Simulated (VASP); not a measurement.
# NbGaI2 (P-3m1) in VASP: relaxation of cell and atoms with PBE

Aim: the relaxation of cell and atoms of NbGaI2 with PBE.

Program: VASP 6.6.1. These are calculated values, not measurements. Logs are shortened: lines on timing, memory, paths and dates and some standing lists are left out, and cuts for length are marked.

## (1) The crystal as given

The structure is trigonal, space group P-3m1 (No. 164). The conventional cell has a = 4.652 Å, b = 4.652 Å, c = 5.900 Å, α = 90.00°, β = 90.00°, γ = 120.00°. Nb (site symmetry -3m) has 2 Ga at 2.95 Å and 6 I at 3.01 Å as nearest neighbours. Around Ga (site symmetry -3m) lie 2 Nb at 2.95 Å and 6 I at 3.12 Å. I (site symmetry 3m) has 3 Nb at 3.01 Å and 3 Ga at 3.12 Å as nearest neighbours.

The cell was built by a generator and needn't be a form met in nature.

## (2) Relaxation of cell and atoms, PBE

Input file INCAR:

```
ALGO = Normal
EDIFF = 1E-6
EDIFFG = -0.02
ENCUT = 600
GGA = PE
IBRION = 2
ISIF = 3
ISMEAR = 0
LASPH = True
LCHARG = False
LREAL = False
LWAVE = False
NELM = 100
NSW = 60
PREC = Accurate
SIGMA = 0.05
```

Input file KPOINTS:

```
k-points
0
Gamma
  7 7 5
```

Input file POSCAR:

```
NbGaI2
1.0
    4.6517196000      0.0000000000      0.0000000000
   -2.3258598000      4.0285073500      0.0000000000
    0.0000000000      0.0000000000      5.9001393600
Nb Ga I
1 1 2
Direct
    0.0000000000      0.0000000000      0.5000000000
    0.0000000000      0.0000000000      0.0000000000
    0.3333333300      0.6666666700      0.2703000000
    0.6666666700      0.3333333300      0.7297000000
```

Potentials or basis: VASP PAW PBE potentials, release 64 (Nb_sv, Ga_d, I).

Command:

```console
$ cat potpaw_PBE.64/Nb_sv/POTCAR potpaw_PBE.64/Ga_d/POTCAR potpaw_PBE.64/I/POTCAR > POTCAR
$ mpirun -np 1 vasp_std > vasp.out
```

OUTCAR:

```text
EDIFF = 1E-6
   EDIFFG = -0.02
   ENCUT = 600
   GGA = PE
   IBRION = 2
   ISIF = 3
   ISMEAR = 0
   LASPH = True
   LREAL = False
   NELM = 100
   NSW = 60
   PREC = Accurate

 ion  position               nearest neighbor table
   1  0.000  0.000  0.500-   2 2.95   2 2.95   4 3.01   3 3.01   4 3.01   3 3.01   4 3.01   3 3.01

   2  0.000  0.000  0.000-   1 2.95   1 2.95   4 3.12   3 3.12   4 3.12   3 3.12   4 3.12   3 3.12

   3  0.333  0.667  0.270-   1 3.01   1 3.01   1 3.01   2 3.12   2 3.12   2 3.12
   4  0.667  0.333  0.730-   1 3.01   1 3.01   1 3.01   2 3.12   2 3.12   2 3.12

  LATTYP: Found a hexagonal cell.
 ALAT       =     4.6517196000
 C/A-ratio  =     1.2683781198

  Lattice vectors:

 A1 = (   4.6517196000,   0.0000000000,   0.0000000000)
 A2 = (  -2.3258598000,   4.0285073500,   0.0000000000)
 A3 = (   0.0000000000,   0.0000000000,   5.9001393600)

Analysis of symmetry for initial positions (statically):
=====================================================================
 Subroutine PRICEL returns:
 Original cell was already a primitive cell.

 Routine SETGRP: Setting up the symmetry group for a
 hexagonal supercell.

 Subroutine GETGRP returns: Found 12 space group operations
 (whereof 12 operations were pure point group operations)
 out of a pool of 24 trial point group operations.

The static configuration has the point symmetry D_3d.

Analysis of symmetry for dynamics (positions and initial velocities):
=====================================================================
 Subroutine PRICEL returns:
 Original cell was already a primitive cell.

 Routine SETGRP: Setting up the symmetry group for a
 hexagonal supercell.

 Subroutine GETGRP returns: Found 12 space group operations
 (whereof 12 operations were pure point group operations)
 out of a pool of 24 trial point group operations.

The dynamic configuration has the point symmetry D_3d.

 Subroutine INISYM returns: Found 12 space group operations
 (whereof 12 operations are pure point group operations),
 and found     1 'primitive' translations

----------------------------------------------------------------------------------------

                                     Primitive cell

  volume of cell :     110.5656

  direct lattice vectors                    reciprocal lattice vectors
[... 114 lines left out ...]
  Thomas-Fermi vector in A             =   2.303021
   LORBIT       =      0    0 simple, 1 ext, 2 COOP (PROOUT), +10 PAW based schemes
   GGA     = PE    functional components
   LHFCALC =     F    Hartree Fock is set to
   AEXX    =    0.0000 exact exchange contribution
   IVDW    =     0    specifies the selected vdW correction
   LEPSILON=     F    determine dielectric tensor
   LRPA    =     F    only Hartree local field effects (RPA)
 conjugate gradient relaxation of ions
 non-spin polarized calculation
 Gauss-broadening in eV      SIGMA  =   0.05
  energy-cutoff  :      600.00
  volume of cell :      110.57
 maximum number of plane-waves:      3732
 NGX is ok and might be reduce to    40
   NGX = 19   NGY = 19   NGZ = 23

--------------------------------------- Ionic step        1  -------------------------------------------

 number of electron      39.9999997 magnetization

 Free energy of the ion-electron system (eV)
  ---------------------------------------------------
  ext. energy  EPLUGINS =         0.00000000
  ---------------------------------------------------
  free energy    TOTEN  =       -14.89193742 eV

  energy without entropy =      -14.88096444  energy(sigma->0) =      -14.88645093

------------------------ aborting loop because EDIFF is reached ----------------------------------------

  FORCE on cell =-STRESS in cart. coord.  units (eV):
  Direction    XX          YY          ZZ          XY          YZ          ZX
  --------------------------------------------------------------------------------------
  -------------------------------------------------------------------------------------
  Total        1.5230220      1.5230220     -3.1831689      0.0000000      0.0000000     -0.0000000
  in kB       22.0697184     22.0697184    -46.1264788      0.0000000      0.0000000     -0.0000000
  external PRESSURE =      -0.6623473 kB  Pullay stress =       0.0000000 kB
[... 95 lines left out ...]
  FREE ENERGIE OF THE ION-ELECTRON SYSTEM (eV)
  ---------------------------------------------------
  free  energy   TOTEN  =       -15.2202212503 eV

  energy  without entropy=      -15.2055496339  energy(sigma->0) =      -15.21288544

[... ionic steps 4 to 8 ...]

--------------------------------------- Ionic step        9  -------------------------------------------

 number of electron      39.9999997 magnetization

------------------------ aborting loop because EDIFF is reached ----------------------------------------
[... 71 lines left out ...]
--------------------------------------- Ionic step       11  -------------------------------------------

 number of electron      40.0000006 magnetization

 Free energy of the ion-electron system (eV)
  ---------------------------------------------------
  ext. energy  EPLUGINS =         0.00000000
  ---------------------------------------------------
  free energy    TOTEN  =       -15.28402141 eV

  energy without entropy =      -15.27724283  energy(sigma->0) =      -15.28063212

 E-fermi :   6.6000     XC(G=0):  -9.5908

 val. band max:        6.5907474244   @ k =   0.0000   0.4286   0.2000
 cond. band min:       6.6042119801   @ k =   0.0000   0.4286   0.4000
 fundamental gap:      0.0134645557
 Fermi energy:         6.6000350256

 k-point     1 :       0.0000    0.0000    0.0000
  band No.  band energies     occupation
      1     -48.5186      2.00000
      2     -24.6467      2.00000
      3     -24.6467      2.00000
      4     -24.5538      2.00000
      5      -8.3310      2.00000
      6      -8.3310      2.00000
[... 637 lines left out ...]
     23       8.3319      0.00000
     24       9.0687      0.00000

 [... further k-points ...]

------------------------ aborting loop because EDIFF is reached ----------------------------------------

  FORCE on cell =-STRESS in cart. coord.  units (eV):
  Direction    XX          YY          ZZ          XY          YZ          ZX
  --------------------------------------------------------------------------------------
  -------------------------------------------------------------------------------------
  Total        0.0227311      0.0227311     -0.0583151     -0.0000000      0.0000000      0.0000000
  in kB        0.3201411      0.3201411     -0.8212986     -0.0000000      0.0000000      0.0000000
  external PRESSURE =      -0.0603388 kB  Pullay stress =       0.0000000 kB
[... 19 lines left out ...]
  FREE ENERGIE OF THE ION-ELECTRON SYSTEM (eV)
  ---------------------------------------------------
  free  energy   TOTEN  =       -15.2840214118 eV

  energy  without entropy=      -15.2772428293  energy(sigma->0) =      -15.28063212

 reached required accuracy - stopping structural energy minimisation
```

CONTCAR:

```text
NbGaI2
   1.00000000000000
     4.9077450855322144   -0.0000000000000000   -0.0000000000000000
    -2.4538725427661072    4.2502319253268839   -0.0000000000000000
     0.0000000000000000    0.0000000000000000    5.4537546484006674
  Nb              Ga              I
     1     1     2
Direct
     0.0000000000000000    0.0000000000000000    0.5000000000000000
     0.0000000000000000    0.0000000000000000    0.0000000000000000
     0.3333333300000021    0.6666666699999979    0.3179002084700416
     0.6666666699999979    0.3333333300000021    0.6820997915299583

  0.00000000E+00  0.00000000E+00  0.00000000E+00
  0.00000000E+00  0.00000000E+00  0.00000000E+00
  0.00000000E+00  0.00000000E+00  0.00000000E+00
  0.00000000E+00  0.00000000E+00  0.00000000E+00
```

Wall time 5.6 min (1 thread of Intel Xeon 6975P-C (Granite Rapids), shared host); peak memory 0.35 GiB.

What came out:

```
Free energy                            : -15.2840 eV
Relaxed volume                         : 28.44 Å³/atom
Relaxed cell                           : a = 4.908 Å, b = 4.908 Å, c = 5.454 Å, α = 90.00°, β = 90.00°, γ = 120.00°
Space group after relaxing (to 0.05 Å) : P-3m1 (No. 164)
Energy gained by relaxing              : 98.0 meV/atom
Ionic steps                            : 11
Pressure after relaxing                : 0.0 GPa
Largest force after relaxing           : 0.015 eV/Å
Band gap on the k mesh                 : none (metal or under the smearing width)
```

Forces in eV/Å, atoms in the order of the input:
```
Nb   0.000  0.000  0.000
Ga   0.000  0.000  0.000
I    0.000  0.000 -0.015
I    0.000  0.000  0.015
```

Stress tensor (GPa, compression positive):
```
 0.03  0.00  0.00
 0.00  0.03  0.00
 0.00  0.00 -0.08
```

Step by step:
| step | energy change (eV) | largest force (eV/Å) | pressure (GPa) | volume (Å³) |
| --- | --- | --- | --- | --- |
| 1 | 0.0000 | 0.8517 | -0.07 | 110.57 |
| 2 | -0.2083 | 0.5780 | 0.04 | 110.26 |
| 3 | -0.3283 | 0.3295 | 0.76 | 109.47 |
| 4 | -0.3283 | 0.3187 | 0.82 | 109.41 |
| 5 | -0.3500 | 0.2998 | -0.25 | 112.25 |
| 6 | -0.3539 | 0.2956 | -0.81 | 113.99 |
| 7 | -0.3712 | 0.2212 | -0.53 | 113.63 |
| 8 | -0.3870 | 0.0664 | 0.08 | 112.93 |
| 9 | -0.3872 | 0.0446 | 0.18 | 112.84 |
| 10 | -0.3911 | 0.0150 | 0.07 | 113.35 |
| 11 | -0.3921 | 0.0148 | -0.01 | 113.76 |

Final structure:
```xyz
4
Lattice="4.9077 0.0000 0.0000 -2.4539 4.2502 0.0000 0.0000 0.0000 5.4538" Properties=species:S:1:pos:R:3 pbc="T T T"
Nb    0.0000    0.0000    2.7269
Ga    0.0000    0.0000    0.0000
I     0.0000    2.8335    1.7338
I     2.4539    1.4167    3.7200
```

Spin-orbit coupling is left out, which matters for the levels of I.
